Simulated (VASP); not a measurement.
All values below come from PBEsol GGA, VASP's PBE PAW potentials (set 64) (plane waves; VASP 6.6.1).

Input for VASP

**INCAR**
```
# general
SYSTEM = MgF2
PREC   = Accurate
ENCUT  = 520   # plane-wave cut-off (eV)
LREAL  = .FALSE.
LASPH  = .TRUE.

# electronic loop
EDIFF  = 1E-7   # SCF stop (eV)
NELM   = 100   # most electronic steps
ALGO   = Normal   # blocked Davidson

# smearing
ISMEAR = 0
SIGMA  = 0.05   # width (eV)

# functional
GGA    = PS   # PBEsol

# ions
IBRION = 2   # conjugate gradients
NSW    = 30
ISIF   = 4
EDIFFG = -0.01   # ionic stop

# output
LWAVE  = .FALSE.
LCHARG = .FALSE.
```

KPOINTS:
```
Automatic mesh
0
Gamma
5 5 7
0 0 0
```

File POSCAR:
```
MgF2
1
    4.5306838977     0.0000000000     0.0000000000
    0.0000000000     4.5306838977     0.0000000000
    0.0000000000     0.0000000000     2.9918656341
Mg F
2 4
Direct
  1.0000000000   0.0000000000   0.0000000000
  0.5000000000   0.5000000000   0.5000000000
  0.3030863562   0.3030863562   0.0000000000
  0.8030863562   0.1969136438   0.5000000000
  0.1969136438   0.8030863562   0.5000000000
  0.6969136438   0.6969136438   0.0000000000
```

POTCAR, in this order: Mg F (PBE.64 set). Program: vasp_std.

### Question
What does the run give for the energy per atom (σ→0), band gap (on the k-mesh)?

### Answer

| Quantity | Result |
|---|---|
| energy per atom (σ→0) | -5.417 eV/atom |
| band gap (on the k-mesh) | 7.34 eV |

### OSZICAR
```
...
   2 F= -.32504547E+02 E0= -.32504547E+02  d E =-.149515E-02
       N       E                     dE             d eps       ncg     rms          rms(c)
DAV:   1    -0.325046116659E+02   -0.64473E-04   -0.56410E-02   960   0.221E+00    0.773E-02
DAV:   2    -0.325046568821E+02   -0.45216E-04   -0.11334E-03  1104   0.289E-01    0.428E-02
DAV:   3    -0.325046231144E+02    0.33768E-04   -0.23468E-05  1100   0.594E-02    0.136E-02
DAV:   4    -0.325046198337E+02    0.32807E-05   -0.10247E-05  1084   0.330E-02    0.276E-03
DAV:   5    -0.325046198825E+02   -0.48804E-07   -0.85708E-07  1040   0.796E-03
   3 F= -.32504620E+02 E0= -.32504620E+02  d E =-.156778E-02
```

The compound is MgF2 in the rutile structure. This cell is one point of a volume scan, at 0.94 of the reference volume. Symmetry was kept, so distortions that lower it aren't found.
